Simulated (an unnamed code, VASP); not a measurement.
# Zn2P4H60C25O13F24: VASP beside the unnamed code

Wanted: the spread between two codes on one cell, functional and k mesh. The cell is taken from a series of runs on this material, whose earlier steps may have relaxed, scaled, displaced or heated it; both programs get it as it stands.

Program: the unnamed code. Level of theory: plane waves, with VASP 6.6.1 beside it; PBE with D4. Results are calculated unless marked as measured.

## 1. Set-up

The cell holds 128 atoms: 25 C, 13 O, 60 H, 4 P, 24 F and 2 Zn. Its edges and angles: a = 11.497 Å, b = 11.101 Å, c = 10.450 Å, α = 85.2°, β = 89.2°, γ = 87.1°.

## 2. VASP: single point, PBE with D4, pair 1

A single point takes one fixed geometry, so differences don't come from the geometry; what else differs is listed under the comparison.

Lines of VASP's logs that name or quote its potential files are left out.

The input, INCAR:

```
SYSTEM = Zn2P4H60C25O13F24
PREC = Accurate
ENCUT = 600
EDIFF = 1E-06
NELM = 120
ISMEAR = 0
SIGMA = 0.01
LREAL = Auto
ALGO = Normal
GGA = PE
IVDW = 13
NBANDS = 320
LORBIT = 11
LWAVE = .FALSE.
LCHARG = .FALSE.
ISIF = 2
LASPH = .TRUE.
GGA_COMPAT = .FALSE.
EFERMI = MIDGAP
NCORE = 4
```

The input, POSCAR:

```
Zn2P4H60C25O13F24
1.0
   11.4937200000      0.2824600000      0.0687300000
    0.2824600000     11.0883400000      0.4535000000
    0.0687300000      0.4535000000     10.4398200000
C O H P F Zn
25 13 60 4 24 2
Direct
    0.8366700000      0.6477300000      0.8805700000
    0.7305200000      0.6806600000      0.7998100000
    0.6558500000      0.6113600000      0.6064400000
    0.4574200000      0.6637900000      0.5562600000
    0.4622400000      0.7564400000      0.4427700000
    0.5423300000      0.2341200000      0.4840100000
    0.6152800000      0.3134800000      0.2801500000
    0.6764500000      0.4215300000      0.2215600000
    0.8667700000      0.5009400000      0.2129500000
    0.3144200000      0.1564400000      0.7268400000
    0.4555800000      0.0041500000      0.8097600000
    0.4943000000      0.9385300000      0.9351600000
    0.4039800000      0.7468400000      0.9787200000
    0.0700200000      0.7675500000      0.0381900000
    0.1271700000      0.8908100000      0.2034800000
    0.2348400000      0.9468400000      0.2461200000
    0.3721500000      0.0946300000      0.1854600000
    0.2428800000      0.4532200000      0.8235200000
    0.1741000000      0.3055600000      0.9767400000
    0.0795400000      0.2183300000      0.0061500000
    0.9829500000      0.0606100000      0.9148000000
    0.8423200000      0.1368000000      0.5076200000
    0.9898900000      0.2776800000      0.5363600000
    0.0061400000      0.4015100000      0.5798900000
    0.9564800000      0.6088500000      0.5055200000
    0.7447200000      0.6160000000      0.6833200000
    0.6652800000      0.5546200000      0.5083900000
    0.5595600000      0.6700000000      0.6395600000
    0.6197600000      0.3163200000      0.4180500000
    0.7896400000      0.4188000000      0.2813600000
[... 92 atom lines left out ...]
    0.6858900000      0.2335200000      0.9903700000
    0.7110500000      0.1663800000      0.7870300000
    0.8169000000      0.3248800000      0.8465100000
    0.6712300000      0.3609700000      0.6945700000
    0.2378500000      0.9867200000      0.9642400000
    0.7655000000      0.4075000000      0.4825300000
```

The input, KPOINTS:

```
Automatic mesh
0
Gamma
1 1 1
0 0 0
```

The projector-augmented-wave data sets are C, O, H, P, F and Zn (PBE family, release 64).

Started as:

```bash
mpirun -np 16 vasp_gam
```

Numbers of over 12 decimals in the logs are rounded to 6 here.

The program printed:

```text
[banner, memory and clock lines left out]
running   16 mpi-ranks, on    1 nodes
[...]
LDA part: xc-table for (Slater+PW92), standard interpolation
 POSCAR, INCAR and KPOINTS ok, starting setup
[...]
entering main loop
       N       E                     dE             d eps       ncg     rms          rms(c)
DAV:   1     0.475012244919E+04    0.47501E+04   -0.26583E+05   640   0.156E+03
DAV:   2    -0.144811659961E+03   -0.48949E+04   -0.45792E+04   760   0.381E+02
DAV:   3    -0.711158982147E+03   -0.56635E+03   -0.55896E+03   752   0.146E+02
DAV:   4    -0.730826417314E+03   -0.19667E+02   -0.19537E+02   784   0.307E+01
[...]
DAV:  17    -0.676845656711E+03    0.48663E-05   -0.17409E-05   920   0.161E-02    0.494E-03
DAV:  18    -0.676845655239E+03    0.14718E-05   -0.47779E-06   792   0.832E-03    0.299E-03
DAV:  19    -0.676845654648E+03    0.59134E-06   -0.15569E-06   576   0.570E-03
   1 F= -.68367444E+03 E0= -.68367444E+03  d E =0.000000E+00
```

Hardware: 16 MPI ranks of Intel Xeon 6975P-C (Granite Rapids), shared host.

Parts of OUTCAR (step 2):

```text
  FREE ENERGIE OF THE ION-ELECTRON SYSTEM (eV)
  ---------------------------------------------------
  free  energy   TOTEN  =      -683.6744364309 eV

  energy  without entropy=     -683.6744364309  energy(sigma->0) =     -683.67443643
```

The run ends at a pressure of 0.07 GPa, with forces up to 0.29 eV/Å.

## 3. The unnamed code: single point, PBE with D4, pair 1

The unnamed code runs on its default PAW (the set named soft_2) files.

The same cell, functional and mesh now go to the unnamed code, which takes its cutoff from its data sets.

The input, input.yaml:

```yaml
crystal:
  lattice:
    - [11.49372, 0.28246, 0.06873]
    - [0.28246, 11.08834, 0.4535]
    - [0.06873, 0.4535, 10.43982]
  atoms:
    - { symbol: C, position: [0.83667, 0.64773, 0.88057] }
    - { symbol: C, position: [0.73052, 0.68066, 0.79981] }
    - { symbol: O, position: [0.74472, 0.616, 0.68332] }
    - { symbol: C, position: [0.65585, 0.61136, 0.60644] }
    - { symbol: O, position: [0.66528, 0.55462, 0.50839] }
    - { symbol: O, position: [0.55956, 0.67, 0.63956] }
    - { symbol: C, position: [0.45742, 0.66379, 0.55626] }
    - { symbol: C, position: [0.46224, 0.75644, 0.44277] }
    - { symbol: H, position: [0.91584, 0.67812, 0.83098] }
    - { symbol: H, position: [0.82682, 0.69276, 0.96986] }
    - { symbol: H, position: [0.84482, 0.54959, 0.90373] }
    - { symbol: H, position: [0.72211, 0.77787, 0.76953] }
    - { symbol: H, position: [0.65053, 0.65191, 0.84883] }
    - { symbol: H, position: [0.38389, 0.68195, 0.62038] }
    - { symbol: H, position: [0.4555, 0.57144, 0.52742] }
    - { symbol: H, position: [0.53635, 0.73814, 0.37944] }
    - { symbol: H, position: [0.38211, 0.75129, 0.38851] }
    - { symbol: H, position: [0.46628, 0.84809, 0.47361] }
    - { symbol: C, position: [0.54233, 0.23412, 0.48401] }
    - { symbol: O, position: [0.61976, 0.31632, 0.41805] }
    - { symbol: C, position: [0.61528, 0.31348, 0.28015] }
    - { symbol: C, position: [0.67645, 0.42153, 0.22156] }
    - { symbol: O, position: [0.78964, 0.4188, 0.28136] }
    - { symbol: C, position: [0.86677, 0.50094, 0.21295] }
    - { symbol: H, position: [0.56051, 0.14192, 0.45475] }
    - { symbol: H, position: [0.45194, 0.26443, 0.46128] }
    - { symbol: H, position: [0.5575, 0.23633, 0.58666] }
    - { symbol: H, position: [0.5239, 0.32031, 0.24979] }
    - { symbol: H, position: [0.6574, 0.22799, 0.2528] }
    - { symbol: H, position: [0.62831, 0.50687, 0.23924] }
[... 92 atom lines left out ...]
    - { symbol: F, position: [0.68589, 0.23352, 0.99037] }
    - { symbol: F, position: [0.71105, 0.16638, 0.78703] }
    - { symbol: F, position: [0.8169, 0.32488, 0.84651] }
    - { symbol: F, position: [0.67123, 0.36097, 0.69457] }
    - { symbol: Zn, position: [0.23785, 0.98672, 0.96424] }
    - { symbol: Zn, position: [0.7655, 0.4075, 0.48253] }
kpoints:
  mp_grid: { grid: [1, 1, 1] }
hamiltonian:
  xc: pbe
  dispersion: d4
scf:
  occupations: { method: fixed }
output:
  forces: true
  stress: true
  populations: true
  dos:
    method: { smearing: { sigma: 0.15 } }
    de: 0.1
    projected: { site_lists: { C: [C], F: [F], H: [H], O: [O], P: [P] } }
  eigenvalues: true
  write_density: true
  write_potential: true
  volumetric_format: npy
```

Started as:

```bash
dft run input.yaml --threads 4 --pin off --max-ram 8192MiB --backend cpu --events-out ev --progress --plain --runs-dir out
```

The program printed:

```text
Engine: dft, aarch64-unknown-linux-gnu
Pseudopotentials: kind: paw
Pseudopotential: C, paw, valence charge 4, recommended cutoff 420 eV (normal), C.paw
Pseudopotential: O, paw, valence charge 6, recommended cutoff 420 eV (normal), O.paw
Pseudopotential: H, paw, valence charge 1, recommended cutoff 420 eV (normal), H.paw
Pseudopotential: P, paw, valence charge 5, recommended cutoff 420 eV (normal), P.paw
Pseudopotential: F, paw, valence charge 7, recommended cutoff 420 eV (normal), F.paw
Pseudopotential: Zn, paw, valence charge 12, recommended cutoff 420 eV (normal), Zn.paw
Functional definition: PBE
  parameter kappa = 0.804
  parameter beta = 0.066725
  exchange = pbe_x(kappa = kappa, mu = beta*pi^2/3)
  correlation = pbe_c(beta = beta)
Crystal: 128 atoms, lattice volume = 1327.285 Å³
Basis set: ecut = 420 eV, 25959 PW (Γ), exchange–correlation on 160×150×144 points (8 copies of the dense FFT grid, shifted against one another)
Bands: 353, of which v1, the nominal top of the filled ones, is band 225 counted from 1 (224 counted from 0)
Symmetry: 1 space group operations
Space group: P1 (ITA 1), of the structure as read, at distance tolerance 1.1e-4 Å
k-points: 1
Non-local potential: C, projectors of the file, l = 0: 2, l = 1: 2, l = 2: 1
Non-local potential: O, projectors of the file, l = 0: 2, l = 1: 2, l = 2: 1
Non-local potential: H, projectors of the file, l = 0: 2, l = 1: 1
Non-local potential: P, projectors of the file, l = 0: 2, l = 1: 2, l = 2: 2
Non-local potential: F, projectors of the file, l = 0: 2, l = 1: 2, l = 2: 1
Non-local potential: Zn, projectors of the file, l = 0: 2, l = 1: 2, l = 2: 3, l = 3: 1
PAW form: soft (Blöchl's): semilocal exchange-correlation on the pseudo side does not see the compensation charge
PAW one-centre angular grid: C, 110 points (default); XC on 64 Gauss nodes
PAW one-centre angular grid: O, 110 points (default); XC on 64 Gauss nodes
PAW one-centre angular grid: H, 110 points (default); XC on 64 Gauss nodes
PAW one-centre angular grid: P, 110 points (default); XC on 64 Gauss nodes
PAW one-centre angular grid: F, 110 points (default); XC on 64 Gauss nodes
PAW one-centre angular grid: Zn, 590 points (default); XC on 64 Gauss nodes
Initial density: superposition of atomic densities (neutral atoms: chi_scale 0, normalization atom), corrected by the library's trained network
Initial wavefunctions: pseudopotential atomic-orbital guess
Functional: x = pbe(κ = 0.804, μ = 0.219515), c = pbe(β = 0.066725)
SCF iter   1: F=—  HF=-43683.704151 eV  |F-HF|=—  |Δ(HF+E_count)|=         —  Δρ=4.48e-3  dr2=3.22e-1  ethr=1.77e-3  ⟨swp⟩=5.0  Hψ=1356  notcnv=0  defer=126
preconditioner: auto → Resta (q_TF=auto, 2.278 Å⁻¹)  ε∞=2.5  [insulator: Δε(μ)=4.703 eV  Ē_g=17.494 eV  n_scr=262 (ndim 8)  ℏωp=21.6 eV  f_vac=0.259  ε∞_Penn≈2.5]
SCF iter   2: F=—  HF=-43683.643960 eV  |F-HF|=—  |Δ(HF+E_count)|=   6.02e-2  Δρ=2.25e-3  dr2=7.27e-2  ethr=7.15e-5  ⟨swp⟩=3.0  Hψ=630  notcnv=0  defer=126
SCF iter   3: F=—  HF=-43683.635775 eV  |F-HF|=—  |Δ(HF+E_count)|=   8.18e-3  Δρ=1.13e-3  dr2=2.01e-2  ethr=1.62e-5  ⟨swp⟩=3.0  Hψ=451  notcnv=0  defer=126
SCF iter   4: F=—  HF=-43683.631555 eV  |F-HF|=—  |Δ(HF+E_count)|=   4.22e-3  Δρ=3.81e-4  dr2=2.39e-3  ethr=4.46e-6  ⟨swp⟩=3.0  Hψ=466  notcnv=0  defer=126
SCF iter   5: F=—  HF=-43683.631139 eV  |F-HF|=—  |Δ(HF+E_count)|=   4.16e-4  Δρ=1.95e-4  dr2=4.63e-4  ethr=5.32e-7  ⟨swp⟩=3.0  Hψ=469  notcnv=0  defer=126
SCF iter   6: F=—  HF=-43683.631082 eV  |F-HF|=—  |Δ(HF+E_count)|=   5.70e-5  Δρ=7.42e-5  dr2=5.82e-5  ethr=1.03e-7  ⟨swp⟩=2.0  Hψ=449  notcnv=0  defer=126
SCF iter   7: F=—  HF=-43683.630934 eV  |F-HF|=—  |Δ(HF+E_count)|=   1.48e-4  Δρ=1.97e-5  dr2=4.78e-6  ethr=1.29e-8  ⟨swp⟩=3.0  Hψ=558  notcnv=0  defer=125
SCF iter   8: F=—  HF=-43683.630935 eV  |F-HF|=—  |Δ(HF+E_count)|=   8.09e-7  Δρ=9.73e-6  dr2=9.77e-7  ethr=1.06e-9  ⟨swp⟩=3.0  Hψ=466  notcnv=0  defer=125
SCF iter   9: F=—  HF=-43683.630935 eV  |F-HF|=—  |Δ(HF+E_count)|=   1.34e-7  Δρ=3.52e-6  dr2=1.33e-7  ethr=2.17e-10  ⟨swp⟩=2.0  Hψ=447  notcnv=0  defer=125
SCF iter  10: F=-43683.630935 eV  HF=-43683.630935 eV  |F-HF|=9.50e-9  |Δ(HF+E_count)|=   1.03e-8  Δρ=1.36e-6  dr2=2.17e-8  ethr=2.22e-11  ⟨swp⟩=28.0  Hψ=3816  notcnv=0
SCF 1 converged in 10 iterations: F = -43683.630935 eV  dr2 = 2.17e-8
  greatest PAW one-centre occupation: 0.994 electrons in one spin orbital (limit 2), on the Zn atom at site 126 (counted from 0), in its partial waves of l = 2
[...]
atom  90  H      0.00021447    -0.00175970     0.00184198
  atom  91  H      0.00016443     0.00036928    -0.00424095
  atom  92  H      0.00072345    -0.00021514     0.00058009
  atom  93  H      0.00085634    -0.00119009     0.00169017
  atom  94  H     -0.00377345    -0.00080891     0.00114272
  atom  95  H     -0.00047502     0.00009077     0.00135531
  atom  96  H      0.00056020    -0.00096921    -0.00046788
  atom  97  H      0.00082037    -0.00002988     0.00046863
  atom  98  H      0.00033328    -0.00172126    -0.00208704
  atom  99  P      0.00584022     0.00195333    -0.01412311
  atom 100  F      0.00345212    -0.00343953     0.00206777
  atom 101  F     -0.00079864    -0.00023995     0.00423390
  atom 102  F      0.00061239     0.00517054    -0.00210271
  atom 103  F     -0.00379036     0.00109942     0.00181353
  atom 104  F      0.00247837    -0.00370705     0.00371999
  atom 105  F     -0.00078654    -0.00302608    -0.00087902
  atom 106  P     -0.00102482     0.01698139    -0.01727818
  atom 107  F     -0.00599022    -0.00504420     0.00277600
  atom 108  F     -0.00184634    -0.00621279     0.00948273
  atom 109  F     -0.00988533     0.00785524     0.00172698
  atom 110  F      0.00676562     0.00100659     0.00183217
  atom 111  F      0.00425029     0.00073237    -0.00416327
  atom 112  F      0.00918034    -0.01631366     0.00276054
  atom 113  P     -0.00594415     0.00144362     0.00850304
[...]
atom 121  F     -0.00666611    -0.00101886    -0.00427199
  atom 122  F     -0.00204063    -0.00027658    -0.00151327
  atom 123  F     -0.00014806    -0.00129867     0.00115696
  atom 124  F     -0.00548495     0.00201919     0.00397364
  atom 125  F     -0.00146419    -0.00120896     0.00265025
  atom 126  F     -0.00172511     0.00298253    -0.00475444
  atom 127  Zn    -0.00104718     0.00286718    -0.00808494
  atom 128  Zn    -0.00190143    -0.00195254     0.00588669
  max |Σ_I F_I| component: 8.56e-5 eV/Å
--- Stress (GPa, compression-positive) ---
        0.021791       0.005801       0.011669
        0.005800      -0.019352       0.010879
        0.011669       0.010879      -0.006848
  P = ⅓ Tr σ = -0.0015 GPa (-0.015 kbar)
--- Band table (eV) ---
  k-point 0: bands = [... 221 lower, -0.8952, -0.8813, -0.7826, -0.1116, 4.2885, 4.4771, 4.9708, 5.1651, ... 124 higher]
--- Löwdin populations: 128 sites ---
  site symbol       q [e]
     0      C      4.4510
     1      C      4.0457
     2      O      6.2403
     3      C      3.2549
     4      O      6.5297
     5      O      6.2576
     6      C      4.0480
     7      C      4.4582
     8      H      0.8042
     9      H      0.7941
    10      H      0.8014
    11      H      0.8009
    12      H      0.8009
    13      H      0.7858
    14      H      0.7888
    15      H      0.7880
    16      H      0.7965
    17      H      0.8109
    18      C      4.2341
    19      O      6.3853
    20      C      4.0603
    21      C      4.0640
    22      O      6.3954
    23      C      4.2333
[...]
120      F      7.4715
   121      F      7.4733
   122      F      7.4619
   123      F      7.4709
   124      F      7.4699
   125      F      7.4972
   126     Zn     10.5213
   127     Zn     10.5045
  spilling = 0.011969 (of n_electrons = 450.000000)
```

The job ended after 20 s (4 threads of Arm Neoverse V2, shared host; peak memory 1.7 GiB).

The column dr2 measures how far the density is from self-consistency, as an energy; F and HF (Harris–Foulkes) agree once it is small.

## 4. Comparison

Known differences besides the potentials themselves: fixed occupations in the unnamed code, narrow Gaussian smearing in VASP; the cutoff is 420 eV in the unnamed code and 600 eV in VASP (PREC = Accurate, projectors in real space). Total energies have different zeros and are not compared.

Both answers:

```tsv
quantity	unnamed code	VASP	difference
pressure (GPa)	0.00	0.07	-0.07
gap on the k mesh (eV)	4.400	4.395	+0.005
```

Forces on 7 of the 128 atoms, those with the largest forces and the largest differences (eV/Å; atoms numbered as in POSCAR):

```tsv
atom	unnamed code x, y, z	VASP x, y, z
C18	-0.003, 0.001, 0.000	0.072, 0.091, -0.045
C19	-0.003, -0.003, -0.003	0.003, -0.064, 0.107
O26	0.006, -0.005, 0.002	0.131, -0.005, 0.072
O27	-0.001, -0.003, -0.008	0.005, -0.143, -0.255
O28	-0.001, 0.010, 0.000	-0.117, 0.100, 0.075
F106	-0.004, 0.001, 0.002	-0.049, -0.018, -0.118
F123	0.000, -0.001, 0.001	0.004, -0.047, 0.117
```

The forces differ by 43 meV/Å r.m.s., where the r.m.s. force is 0.004 eV/Å in the unnamed code and 0.044 eV/Å in VASP: the atoms lie near their places of rest in the unnamed code, so a percentage would say little (all taken over all components). A gap on the mesh is an upper bound, since the band edges may lie between its points.

(Part 1 of 2 ends here.)

[Lines on the potential files, build, host, timing and source positions are cut from VASP's logs without a mark.]

[Logs are printed without paths, hosts, clocks, repeated set-up lines and the standing remarks that a program may print on its own settings, such as how far it seeks lower states.]

[Hosts, paths, dates, database ids (printed as entryN), source tags and the programs' standing remarks are cut or masked in the printed files.]

[VASP runs that did not converge can be left out without a line of their own.]
